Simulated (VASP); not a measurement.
Method: SCAN meta-GGA, VASP's PBE PAW potentials (set 64) (plane waves; VASP).

Input for VASP

**KPOINTS**
```
Automatic mesh
0
Gamma
1 1 1
0 0 0
```

**INCAR**
```
# general
SYSTEM   =  As atom
PREC     =  Normal
ENCUT    =  520
LREAL    =  F   # projection in real space or not
LASPH    =  T   # aspherical one-centre terms
ISYM     =  0

# electronic loop
EDIFF    =  1E-6
NELM     =  200   # most electronic steps
ALGO     =  All   # all-band CG
LMAXMIX  =  4
LMIXTAU  =  T

# smearing
ISMEAR   =  0   # Gaussian
SIGMA    =  0.01

# functional
METAGGA  =  SCAN

# spin
ISPIN    =  2   # spin-polarised
MAGMOM   =  3
NUPDOWN  =  3

# output
LWAVE    =  F
LCHARG   =  F
LORBIT   =  10
```

File POSCAR:
```
As atom
1
   12.0000000000     0.0000000000     0.0000000000
    0.0000000000    12.5000000000     0.0000000000
    0.0000000000     0.0000000000    13.0000000000
As
1
Direct
  0.0000000000   0.0000000000   0.0000000000
```

POTCAR, in this order: As (PBE.64 set). Program: vasp_gam. Read from the step before: WAVECAR.

The resulting files:

File OSZICAR:
```
       N       E                     dE             d eps       ncg     rms           ort
SDA:   1    -0.171886219354E+02   -0.17189E+02    0.00000E+00     8   0.416E-01   0.000E+00
CGA:   2    -0.172017508047E+02   -0.13129E-01   -0.13155E-01     8   0.587E-02  -0.189E-03
CGA:   3    -0.172038424232E+02   -0.20916E-02   -0.21164E-02     8   0.189E-02  -0.207E-03
CGA:   4    -0.172044386517E+02   -0.59623E-03   -0.62357E-03     8   0.551E-03  -0.239E-03
SDA:   5    -0.172046027860E+02   -0.16413E-03   -0.21483E-03     8   0.291E-03  -0.244E-03
CGA:   6    -0.172046574721E+02   -0.54686E-04   -0.57113E-04     8   0.340E-04   0.351E-04
SDA:   7    -0.172046626451E+02   -0.51730E-05   -0.66742E-05     8   0.145E-04   0.213E-04
SDA:   8    -0.172046630894E+02   -0.44425E-06   -0.17962E-05     8   0.863E-05   0.107E-04
   1 F= -.17204663E+02 E0= -.17204663E+02  d E =-.148993E-16  mag=     3.0000
```

### OUTCAR
```
------------------------ aborting loop because EDIFF is reached ----------------------------------------
  FORCE on cell =-STRESS in cart. coord.  units (eV):
  Direction    XX          YY          ZZ          XY          YZ          ZX
  --------------------------------------------------------------------------------------
  Total        0.0020489      0.0036879     -0.0037628     -0.0000013      0.0000007      0.0000033
  in kB        0.0016834      0.0030300     -0.0030916     -0.0000011      0.0000006      0.0000027
  external PRESSURE =       0.0005406 kB  Pullay stress =       0.0000000 kB
  volume of cell :     1950.00
      direct lattice vectors                 reciprocal lattice vectors
    12.000000000  0.000000000  0.000000000     0.083333333  0.000000000  0.000000000
     0.000000000 12.500000000  0.000000000     0.000000000  0.080000000  0.000000000
     0.000000000  0.000000000 13.000000000     0.000000000  0.000000000  0.076923077
 POSITION                                       TOTAL-FORCE (eV/Angst)
 -----------------------------------------------------------------------------------
      0.00000      0.00000      0.00000        -0.000002     -0.000000      0.000003
 -----------------------------------------------------------------------------------
    total drift:                               -0.000002     -0.000000      0.000003
  FREE ENERGIE OF THE ION-ELECTRON SYSTEM (eV)
  ---------------------------------------------------
  free  energy   TOTEN  =       -17.2046630894 eV

  energy  without entropy=      -17.2046630894  energy(sigma->0) =      -17.20466309

 total charge

# of ion       s       p       d       tot
------------------------------------------
    1        1.323   1.272   0.000   2.595

 magnetization (x)

# of ion       s       p       d       tot
------------------------------------------
    1        0.010   1.272   0.000   1.281
```
(Selected blocks of OUTCAR.)

File OUTCAR:
```
 val. band max:       -6.2024387791   @ k =   0.0000   0.0000   0.0000

 cond. band min:      -2.8876688203   @ k =   0.0000   0.0000   0.0000


 Fermi energy:        -6.1141973855

 spin component 1

 k-point     1 :       0.0000    0.0000    0.0000
  band No.  band energies     occupation
      1     -15.9813      1.00000
      2      -6.2039      1.00000
      3      -6.2039      1.00000
      4      -6.2024      1.00000
      5      -0.1347      0.00000
      6       0.7705      0.00000
      7       0.8849      0.00000
      8       0.9585      0.00000

 Fermi energy:       -12.8987253534

 spin component 2

 k-point     1 :       0.0000    0.0000    0.0000
  band No.  band energies     occupation
      1     -12.9500      1.00000
      2      -2.8877      0.00000
      3      -2.8870      0.00000
      4      -2.8861      0.00000
      5       0.1678      0.00000
      6       1.0004      0.00000
      7       1.0663      0.00000
      8       1.2416      0.00000
```

The three p electrons have parallel spins, as in the ground state of the As atom.

The cell is a free atom in a box.
